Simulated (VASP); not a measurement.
Method: PBE GGA, VASP's PBE PAW potentials (set 64) (plane waves; VASP 6.6.1).

Input for VASP

**POSCAR**
```
Ga31ZnSb32
1.0
 12.4495035576   0.0000000000   0.0000000000
  0.0000000000  12.4495035576   0.0000000000
  0.0000000000   0.0000000000  12.4495035576
Ga Sb Zn
31 32 1
direct
  0.5000000000   0.0000000000   0.0000000000
  0.7500000000   0.2500000000   0.0000000000
  0.7500000000   0.0000000000   0.2500000000
  0.0000000000   0.0000000000   0.0000000000
  0.2500000000   0.2500000000   0.0000000000
  0.5000000000   0.5000000000   0.0000000000
  0.7500000000   0.7500000000   0.0000000000
  0.2500000000   0.0000000000   0.2500000000
  0.5000000000   0.2500000000   0.2500000000
  0.7500000000   0.5000000000   0.2500000000
  0.5000000000   0.0000000000   0.5000000000
  0.7500000000   0.2500000000   0.5000000000
  0.7500000000   0.0000000000   0.7500000000
  0.0000000000   0.5000000000   0.0000000000
  0.2500000000   0.7500000000   0.0000000000
  0.0000000000   0.2500000000   0.2500000000
  0.2500000000   0.5000000000   0.2500000000
  0.5000000000   0.7500000000   0.2500000000
  0.0000000000   0.0000000000   0.5000000000
  0.2500000000   0.2500000000   0.5000000000
  0.7500000000   0.7500000000   0.5000000000
  0.2500000000   0.0000000000   0.7500000000
  0.5000000000   0.2500000000   0.7500000000
  0.7500000000   0.5000000000   0.7500000000
  0.0000000000   0.7500000000   0.2500000000
  0.0000000000   0.5000000000   0.5000000000
  0.2500000000   0.7500000000   0.5000000000
  0.0000000000   0.2500000000   0.7500000000
  0.2500000000   0.5000000000   0.7500000000
  0.5000000000   0.7500000000   0.7500000000
  0.0000000000   0.7500000000   0.7500000000
  0.6250000000   0.1250000000   0.1250000000
  0.8750000000   0.3750000000   0.1250000000
  0.8750000000   0.1250000000   0.3750000000
  0.1250000000   0.1250000000   0.1250000000
  0.3750000000   0.3750000000   0.1250000000
  0.6250000000   0.6250000000   0.1250000000
  0.8750000000   0.8750000000   0.1250000000
  0.3750000000   0.1250000000   0.3750000000
  0.6253820000   0.3788300000   0.3782570000
  0.8750000000   0.6250000000   0.3750000000
  0.6250000000   0.1250000000   0.6250000000
  0.8750000000   0.3750000000   0.6250000000
  0.8750000000   0.1250000000   0.8750000000
  0.1250000000   0.6250000000   0.1250000000
  0.3750000000   0.8750000000   0.1250000000
  0.1250000000   0.3750000000   0.3750000000
  0.3758670000   0.6265640000   0.3753310000
  0.6250000000   0.8750000000   0.3750000000
  0.1250000000   0.1250000000   0.6250000000
  0.3759950000   0.3788390000   0.6263570000
  0.6230490000   0.6216430000   0.6264250000
  0.8750000000   0.8750000000   0.6250000000
  0.3750000000   0.1250000000   0.8750000000
  0.6250000000   0.3750000000   0.8750000000
  0.8750000000   0.6250000000   0.8750000000
  0.1250000000   0.8750000000   0.3750000000
  0.1250000000   0.6250000000   0.6250000000
  0.3750000000   0.8750000000   0.6250000000
  0.1250000000   0.3750000000   0.8750000000
  0.3750000000   0.6250000000   0.8750000000
  0.6250000000   0.8750000000   0.8750000000
  0.1250000000   0.8750000000   0.8750000000
  0.4995640000   0.4977410000   0.5031610000
```

### INCAR
```
# general
SYSTEM =Ga31ZnSb32
PREC   =Normal
ENCUT  =400
LREAL  =Auto
LASPH  =T
ISYM   =0
NELECT =267.0

# electronic loop
EDIFF  =1E-5
NELM   =100
NELMIN =4
ALGO   =Fast
LMAXMIX=4

# smearing
ISMEAR =0
SIGMA  =0.05

# functional
GGA    =PE

# spin
ISPIN  =2
MAGMOM =64*0.0156
NUPDOWN=1

# ions
IBRION =2
NSW    =60
ISIF   =2
EDIFFG =-0.03

# output
LWAVE  =F
LCHARG =F
LORBIT =10
```

File KPOINTS:
```
Automatic mesh
0
Gamma
1 1 1
0 0 0
```

POTCAR, in this order: Ga Sb Zn (PBE.64 set). Program: vasp_gam.

The resulting files:

File OSZICAR:
```
       N       E                     dE             d eps       ncg     rms          rms(c)
DAV:   1     0.178047621749E+04    0.17805E+04   -0.86344E+04   664   0.111E+03
DAV:   2    -0.203282666638E+00   -0.17807E+04   -0.17139E+04   844   0.213E+02
DAV:   3    -0.215390128621E+03   -0.21519E+03   -0.20791E+03   776   0.823E+01
DAV:   4    -0.223229942334E+03   -0.78398E+01   -0.77403E+01   760   0.166E+01
DAV:   5    -0.223415325330E+03   -0.18538E+00   -0.18423E+00   856   0.273E+00    0.203E+01
RMM:   6    -0.221239441527E+03    0.21759E+01   -0.26067E+00   664   0.295E+00    0.123E+01
RMM:   7    -0.220619245408E+03    0.62020E+00   -0.31746E+00   664   0.344E+00    0.176E+00
RMM:   8    -0.220666979191E+03   -0.47734E-01   -0.40442E-01   685   0.144E+00    0.122E+00
RMM:   9    -0.220672611830E+03   -0.56326E-02   -0.77276E-02   664   0.665E-01    0.723E-01
RMM:  10    -0.220682034935E+03   -0.94231E-02   -0.58761E-02   665   0.447E-01    0.229E-01
RMM:  11    -0.220682446142E+03   -0.41121E-03   -0.74557E-03   709   0.196E-01    0.149E-01
RMM:  12    -0.220684007750E+03   -0.15616E-02   -0.27800E-03   666   0.106E-01    0.405E-02
RMM:  13    -0.220684120987E+03   -0.11324E-03   -0.71529E-04   687   0.502E-02    0.359E-02
RMM:  14    -0.220684141829E+03   -0.20842E-04   -0.13597E-04   672   0.232E-02    0.253E-02
RMM:  15    -0.220684139215E+03    0.26143E-05   -0.79650E-05   652   0.151E-02
   1 F= -.22068414E+03 E0= -.22066562E+03  d E =-.220684E+03  mag=     1.0000
       N       E                     dE             d eps       ncg     rms          rms(c)
DAV:   1    -0.220723004345E+03   -0.38863E-01   -0.14526E+00   752   0.192E+00    0.317E-01
RMM:   2    -0.220726519220E+03   -0.35149E-02   -0.42495E-02   664   0.358E-01    0.111E-01
RMM:   3    -0.220727059052E+03   -0.53983E-03   -0.62175E-03   676   0.147E-01    0.438E-02
RMM:   4    -0.220727161826E+03   -0.10277E-03   -0.12376E-03   742   0.654E-02    0.392E-02
RMM:   5    -0.220727171570E+03   -0.97440E-05   -0.21661E-04   639   0.322E-02    0.196E-02
RMM:   6    -0.220727179061E+03   -0.74912E-05   -0.67003E-05   554   0.162E-02
   2 F= -.22072718E+03 E0= -.22070847E+03  d E =-.430398E-01  mag=     1.0000
       N       E                     dE             d eps       ncg     rms          rms(c)
DAV:   1    -0.220737533693E+03   -0.10362E-01   -0.89466E-01   712   0.151E+00    0.258E-01
RMM:   2    -0.220739720396E+03   -0.21867E-02   -0.26534E-02   664   0.285E-01    0.881E-02
RMM:   3    -0.220740061934E+03   -0.34154E-03   -0.38988E-03   676   0.116E-01    0.349E-02
RMM:   4    -0.220740128150E+03   -0.66215E-04   -0.76787E-04   743   0.512E-02    0.312E-02
RMM:   5    -0.220740134821E+03   -0.66720E-05   -0.13019E-04   620   0.252E-02    0.156E-02
RMM:   6    -0.220740139643E+03   -0.48213E-05   -0.40069E-05   477   0.129E-02
   3 F= -.22074014E+03 E0= -.22072131E+03  d E =-.560004E-01  mag=     1.0000
       N       E                     dE             d eps       ncg     rms          rms(c)
DAV:   1    -0.220740339768E+03   -0.20495E-03   -0.22595E-02   768   0.242E-01    0.416E-02
RMM:   2    -0.220740398132E+03   -0.58364E-04   -0.70398E-04   666   0.460E-02    0.141E-02
RMM:   3    -0.220740407799E+03   -0.96668E-05   -0.10460E-04   603   0.190E-02    0.621E-03
RMM:   4    -0.220740409658E+03   -0.18596E-05   -0.19516E-05   432   0.835E-03
   4 F= -.22074041E+03 E0= -.22072157E+03  d E =-.562704E-01  mag=     1.0000
       N       E                     dE             d eps       ncg     rms          rms(c)
DAV:   1    -0.220746259529E+03   -0.58517E-02   -0.26750E-01   688   0.866E-01    0.129E-01
RMM:   2    -0.220746831022E+03   -0.57149E-03   -0.70180E-03   664   0.150E-01    0.490E-02
RMM:   3    -0.220746928277E+03   -0.97255E-04   -0.11178E-03   683   0.617E-02    0.221E-02
RMM:   4    -0.220746940623E+03   -0.12346E-04   -0.19403E-04   701   0.277E-02    0.164E-02
RMM:   5    -0.220746942702E+03   -0.20794E-05   -0.43338E-05   471   0.140E-02
   5 F= -.22074694E+03 E0= -.22072790E+03  d E =-.653304E-02  mag=     1.0000
       N       E                     dE             d eps       ncg     rms          rms(c)
DAV:   1    -0.220749228633E+03   -0.22880E-02   -0.47517E-01   688   0.116E+00    0.173E-01
RMM:   2    -0.220750250388E+03   -0.10218E-02   -0.12558E-02   664   0.202E-01    0.662E-02
RMM:   3    -0.220750427457E+03   -0.17707E-03   -0.20191E-03   682   0.832E-02    0.303E-02
RMM:   4    -0.220750451745E+03   -0.24287E-04   -0.36453E-04   723   0.379E-02    0.225E-02
RMM:   5    -0.220750455367E+03   -0.36224E-05   -0.77554E-05   584   0.188E-02
   6 F= -.22075046E+03 E0= -.22073123E+03  d E =-.100457E-01  mag=     1.0000
       N       E                     dE             d eps       ncg     rms          rms(c)
DAV:   1    -0.220752673469E+03   -0.22217E-02   -0.69073E-02   736   0.495E-01    0.895E-02
RMM:   2    -0.220752918174E+03   -0.24470E-03   -0.31846E-03   666   0.979E-02    0.348E-02
RMM:   3    -0.220752967010E+03   -0.48836E-04   -0.53342E-04   680   0.413E-02    0.157E-02
RMM:   4    -0.220752974405E+03   -0.73951E-05   -0.88818E-05   592   0.180E-02
   7 F= -.22075297E+03 E0= -.22073371E+03  d E =-.251904E-02  mag=     1.0000
       N       E                     dE             d eps       ncg     rms          rms(c)
DAV:   1    -0.220753436573E+03   -0.46956E-03   -0.74078E-02   704   0.512E-01    0.913E-02
RMM:   2    -0.220753701420E+03   -0.26485E-03   -0.34096E-03   666   0.101E-01    0.361E-02
RMM:   3    -0.220753756451E+03   -0.55030E-04   -0.58835E-04   685   0.432E-02    0.174E-02
RMM:   4    -0.220753765064E+03   -0.86136E-05   -0.10110E-04   608   0.190E-02    0.140E-02
RMM:   5    -0.220753766283E+03   -0.12190E-05   -0.21326E-05   428   0.964E-03
   8 F= -.22075377E+03 E0= -.22073448E+03  d E =-.331092E-02  mag=     1.0000
       N       E                     dE             d eps       ncg     rms          rms(c)
DAV:   1    -0.220754613883E+03   -0.84882E-03   -0.84695E-02   696   0.531E-01    0.781E-02
RMM:   2    -0.220754840974E+03   -0.22709E-03   -0.27808E-03   666   0.934E-02    0.274E-02
RMM:   3    -0.220754885287E+03   -0.44313E-04   -0.46238E-04   696   0.389E-02    0.143E-02
RMM:   4    -0.220754889873E+03   -0.45856E-05   -0.73646E-05   548   0.168E-02
   9 F= -.22075489E+03 E0= -.22073560E+03  d E =-.112359E-02  mag=     1.0000
       N       E                     dE             d eps       ncg     rms          rms(c)
DAV:   1    -0.220754959084E+03   -0.73797E-04   -0.16812E-02   752   0.237E-01    0.331E-02
RMM:   2    -0.220755004392E+03   -0.45309E-04   -0.54702E-04   666   0.416E-02    0.125E-02
RMM:   3    -0.220755013940E+03   -0.95479E-05   -0.96811E-05   594   0.177E-02    0.776E-03
RMM:   4    -0.220755014984E+03   -0.10434E-05   -0.13991E-05   400   0.771E-03
  10 F= -.22075501E+03 E0= -.22073573E+03  d E =-.124870E-02  mag=     1.0000
       N       E                     dE             d eps       ncg     rms          rms(c)
DAV:   1    -0.220755429349E+03   -0.41541E-03   -0.59771E-02   688   0.437E-01    0.623E-02
RMM:   2    -0.220755617863E+03   -0.18851E-03   -0.21775E-03   664   0.815E-02    0.230E-02
RMM:   3    -0.220755647999E+03   -0.30136E-04   -0.33270E-04   686   0.336E-02    0.101E-02
RMM:   4    -0.220755652165E+03   -0.41664E-05   -0.58631E-05   510   0.146E-02
  11 F= -.22075565E+03 E0= -.22073636E+03  d E =-.637182E-03  mag=     1.0000
```

### OUTCAR
```
------------------------ aborting loop because EDIFF is reached ----------------------------------------
  FORCE on cell =-STRESS in cart. coord.  units (eV):
  Direction    XX          YY          ZZ          XY          YZ          ZX
  --------------------------------------------------------------------------------------
  Total       30.5240523     30.4934326     30.5200941     -0.0630835     -0.1080629     -0.0176012
  in kB       25.3452553     25.3198307     25.3419687     -0.0523806     -0.0897286     -0.0146149
  external PRESSURE =      25.3356849 kB  Pullay stress =       0.0000000 kB
  volume of cell :     1929.55
      direct lattice vectors                 reciprocal lattice vectors
    12.449503558  0.000000000  0.000000000     0.080324488  0.000000000  0.000000000
     0.000000000 12.449503558  0.000000000     0.000000000  0.080324488  0.000000000
     0.000000000  0.000000000 12.449503558     0.000000000  0.000000000  0.080324488
  FREE ENERGIE OF THE ION-ELECTRON SYSTEM (eV)
  ---------------------------------------------------
  free  energy   TOTEN  =      -220.7556521654 eV

  energy  without entropy=     -220.7170747464  energy(sigma->0) =     -220.73636346

 total charge

# of ion       s       p       d       tot
------------------------------------------
    1        1.104   1.086   0.085   2.276
    2        1.111   1.079   0.084   2.275
    3        1.111   1.077   0.084   2.272
    4        1.118   1.075   0.084   2.276
    5        1.111   1.077   0.084   2.272
    6        1.117   1.078   0.084   2.279
    7        1.111   1.077   0.084   2.272
    8        1.111   1.077   0.084   2.271
    9        1.110   1.083   0.085   2.278
   10        1.110   1.083   0.085   2.278
   11        1.117   1.078   0.084   2.279
   12        1.110   1.082   0.085   2.277
   13        1.111   1.077   0.084   2.272
   14        1.104   1.086   0.085   2.275
   15        1.111   1.079   0.084   2.274
   16        1.111   1.077   0.084   2.272
   17        1.110   1.084   0.085   2.279
   18        1.110   1.082   0.085   2.277
   19        1.104   1.086   0.085   2.276
   20        1.110   1.082   0.085   2.278
   21        1.110   1.082   0.085   2.277
   22        1.111   1.078   0.084   2.273
   23        1.110   1.082   0.085   2.277
   24        1.110   1.081   0.084   2.276
   25        1.111   1.077   0.084   2.272
   26        1.117   1.078   0.084   2.279
   27        1.110   1.082   0.085   2.277
   28        1.111   1.078   0.084   2.274
   29        1.110   1.081   0.084   2.276
   30        1.110   1.081   0.084   2.276
   31        1.111   1.078   0.084   2.273
   32        1.132   1.342   0.022   2.496
   33        1.132   1.341   0.022   2.496
   34        1.132   1.341   0.022   2.496
   35        1.136   1.339   0.022   2.498
   36        1.138   1.338   0.022   2.497
   37        1.138   1.338   0.022   2.497
   38        1.136   1.339   0.022   2.498
   39        1.138   1.338   0.022   2.497
   40        1.131   1.349   0.023   2.502
   41        1.138   1.337   0.022   2.497
   42        1.138   1.337   0.022   2.497
   43        1.138   1.337   0.022   2.497
   44        1.136   1.339   0.022   2.498
   45        1.132   1.341   0.022   2.496
   46        1.132   1.341   0.022   2.495
   47        1.138   1.338   0.022   2.497
   48        1.131   1.349   0.023   2.502
   49        1.138   1.337   0.022   2.497
   50        1.132   1.341   0.022   2.496
   51        1.131   1.349   0.023   2.503
   52        1.131   1.348   0.022   2.502
   53        1.132   1.341   0.022   2.496
   54        1.132   1.341   0.022   2.496
   55        1.138   1.337   0.022   2.497
   56        1.132   1.341   0.022   2.496
   57        1.132   1.341   0.022   2.495
   58        1.138   1.337   0.022   2.497
   59        1.138   1.337   0.022   2.497
   60        1.132   1.341   0.022   2.495
   61        1.138   1.337   0.022   2.497
   62        1.132   1.341   0.022   2.495
   63        1.136   1.339   0.022   2.498
   64        0.577   0.462   9.733  10.771
--------------------------------------------------
tot         71.328  76.838  13.054 161.220

 magnetization (x)

# of ion       s       p       d       tot
------------------------------------------
    1       -0.001   0.004   0.002   0.005
    2       -0.000   0.004   0.002   0.005
    3       -0.000   0.004   0.002   0.005
    4       -0.001   0.004   0.002   0.005
    5       -0.000   0.004   0.002   0.005
    6       -0.001   0.003   0.001   0.004
    7       -0.000   0.004   0.002   0.005
    8       -0.000   0.004   0.002   0.005
    9       -0.000   0.004   0.002   0.006
   10       -0.001   0.004   0.002   0.005
   11       -0.001   0.003   0.001   0.004
   12       -0.001   0.004   0.002   0.005
   13       -0.000   0.004   0.002   0.005
   14       -0.001   0.004   0.002   0.005
   15       -0.000   0.004   0.002   0.005
   16       -0.000   0.004   0.002   0.005
   17       -0.001   0.004   0.002   0.006
...
```
(Selected blocks of OUTCAR.)

File CONTCAR:
```
Ga31ZnSb32
   1.00000000000000
    12.4495035575999999    0.0000000000000000    0.0000000000000000
     0.0000000000000000   12.4495035575999999    0.0000000000000000
     0.0000000000000000    0.0000000000000000   12.4495035575999999
  Ga              Sb              Zn
    31    32     1
Direct
     0.4999417741521359    0.0002015102768971    0.0002076308769572
     0.7494882425864213    0.2502156037052224    0.9996269676569121
     0.7495445419316136    0.9993576494712980    0.2505455928061945
     0.9999492751038815    0.9998847226126284    0.9999353744006235
     0.2506236503896700    0.2505180792553854    0.0008876114591947
     0.4999180141866352    0.4998744217125341    0.0002420176379675
     0.7494944098684257    0.7495094781672855    0.0005567652725638
     0.2506205505937548    0.0009396532136800    0.2506834678777343
     0.5021396089454164    0.2513130242523120    0.2512537831269320
     0.7488449605110374    0.4982786449457053    0.2511855836227904
     0.4999656318080398    0.0002341627836651    0.4999104820520480
     0.7489979041784822    0.2512081327980878    0.4982214327407193
     0.7494414701477191    0.0006879224318313    0.7494314664774812
     0.9998110898195109    0.4999331060885820    0.0004220013445052
     0.2503223785800591    0.7496079365901323    0.9996710586293205
     0.0008558704293500    0.2505717229552389    0.2505589989846709
     0.2512402633748331    0.5021067446072494    0.2512315023552503
     0.4981848155594762    0.7489298373117028    0.2511250728406927
     0.9997688894122244    0.9999918358931048    0.4999728867107107
     0.2511139678944351    0.2512890439482885    0.5021088194101628
     0.7487694017644098    0.7488266867151844    0.5020537699953140
     0.2503986541465448    0.9994122296584538    0.7495462545725115
     0.4981938694432426    0.2511544467900351    0.7491557327553048
     0.7490187315940042    0.5016825694127579    0.7491812492491510
     0.9994394296512376    0.7495796850259052    0.2505433055744863
     0.0000470980454783    0.4999315312434226    0.4998295250407742
     0.2510405400547835    0.7490520133966465    0.4983148456700374
     0.9994989521704759    0.2503397599069840    0.7495472320485762
     0.2507758569139699    0.4983374209549156    0.7493559413821356
     0.5016983353637178    0.7490487930828780    0.7492618300353665
     0.0004869558803294    0.7496084983958600    0.7494629923409164
     0.6249946490491848    0.1249371952956426    0.1251371213503750
     0.8749728871675766    0.3749460164688035    0.1251417597669930
     0.8750735650681063    0.1250388726908013    0.3750003292973825
     0.1251245926783650    0.1251117474651272    0.1251174119631844
     0.3754420647083043    0.3754684466485684    0.1263277693399939
     0.6246304258971693    0.6246652885178496    0.1259987928011119
     0.8748913214923627    0.8748574539127424    0.1251453216930934
     0.3754914719614708    0.1263815364695585    0.3754984839174041
     0.6234355547893644    0.3768637700170573    0.3768998285537220
     0.8739904555468817    0.6247015133452603    0.3754488697631949
     0.6245735683788682    0.1261606715374127    0.6245887618646506
     0.8743726015395432    0.3752752958900222    0.6248262628737608
     0.8748590471068290    0.1251043819785210    0.8748882299523103
     0.1249320738714401    0.6249624841150513    0.1251155455353510
     0.3750443410642263    0.8751587210761551    0.1250895363366540
     0.1263026256075168    0.3755338158565372    0.3753628929185489
     0.3767081857356340    0.6234824832751811    0.3769072776282860
     0.6246256502892868    0.8739721992558410    0.3754887169842021
     0.1249509190476115    0.1249093446837422    0.6249350496273264
     0.3764232921157164    0.3767705728038522    0.6238853121549406
     0.6233222569892709    0.6233295096119706    0.6237533422752262
     0.8749671702537172    0.8750877641367674    0.6250178174925843
     0.3750075275475058    0.1249832819748109    0.8751331050322756
     0.6248434112639485    0.3751917221830920    0.8745806477718774
     0.8751540010319091    0.6250104417863180    0.8751377257588271
     0.1249635056483098    0.8751822888085438    0.3750891134395751
     0.1257871360031525    0.6247427758402194    0.6246749681929413
     0.3754170042631951    0.8742634316747868    0.6247628959462239
     0.1248641842247752    0.3749713587712049    0.8753187105591771
     0.3751980511709579    0.6248571278349953    0.8746192237116786
     0.6250010557830947    0.8752198184747025    0.8751664257702764
     0.1251300269006291    0.8748483424123951    0.8748722547880178
     0.4997272413027656    0.5000004575825905    0.5005702999908241
```

### OUTCAR
```
 val. band max:        3.5507031415   @ k =   0.0000   0.0000   0.0000

 cond. band min:       3.8091612010   @ k =   0.0000   0.0000   0.0000


 Fermi energy:         3.6692143129

 spin component 1

 k-point     1 :       0.0000    0.0000    0.0000
  band No.  band energies     occupation
      1      -7.6109      1.00000
      2      -6.8675      1.00000
      3      -6.8666      1.00000
      4      -6.8554      1.00000
      5      -6.8549      1.00000
      6      -6.8540      1.00000
      7      -6.7899      1.00000
      8      -6.2705      1.00000
      9      -6.2698      1.00000
     10      -6.2632      1.00000
     11      -6.2617      1.00000
     12      -6.2611      1.00000
     13      -6.2591      1.00000
     14      -6.2587      1.00000
     15      -6.2583      1.00000
     16      -6.2525      1.00000
     17      -6.2523      1.00000
     18      -6.2523      1.00000
     19      -6.2246      1.00000
     20      -6.1510      1.00000
     21      -6.1507      1.00000
     22      -6.1502      1.00000
     23      -5.9719      1.00000
     24      -5.4330      1.00000
     25      -5.4320      1.00000
     26      -5.4313      1.00000
     27      -5.3939      1.00000
     28      -5.3936      1.00000
     29      -5.3920      1.00000
     30      -5.3649      1.00000
     31      -5.3643      1.00000
     32      -5.3634      1.00000
     33      -3.3912      1.00000
     34      -3.3912      1.00000
     35      -3.3911      1.00000
     36      -3.3794      1.00000
     37      -3.3793      1.00000
     38      -3.0756      1.00000
     39      -3.0674      1.00000
     40      -3.0664      1.00000
     41      -2.9564      1.00000
     42      -2.9555      1.00000
     43      -2.9551      1.00000
     44      -2.9540      1.00000
     45      -2.9524      1.00000
     46      -2.7505      1.00000
     47      -2.6165      1.00000
     48      -2.6161      1.00000
     49      -2.6150      1.00000
...
```

The cell is charged, with a uniform compensating background. The supercell is sampled at Γ alone, which is coarse: total energies, pressure and levels can be off, energies of defects by several tenths of an eV. Unless said otherwise, spin-orbit coupling is left out, though it shifts the bands of the heavy elements here.

The cell is a supercell with a defect, built from GaSb (zinc blende): Zn_Ga, charge -2. Zn on a Ga site is a single acceptor, already full at charge -1. The second extra electron goes into the host's bands, and the unpaired spin is spread over the whole cell, so this is no bound -2 state of the defect. The entropy term in the energy comes from partly filled levels, so the printed band edges don't enclose a true gap.
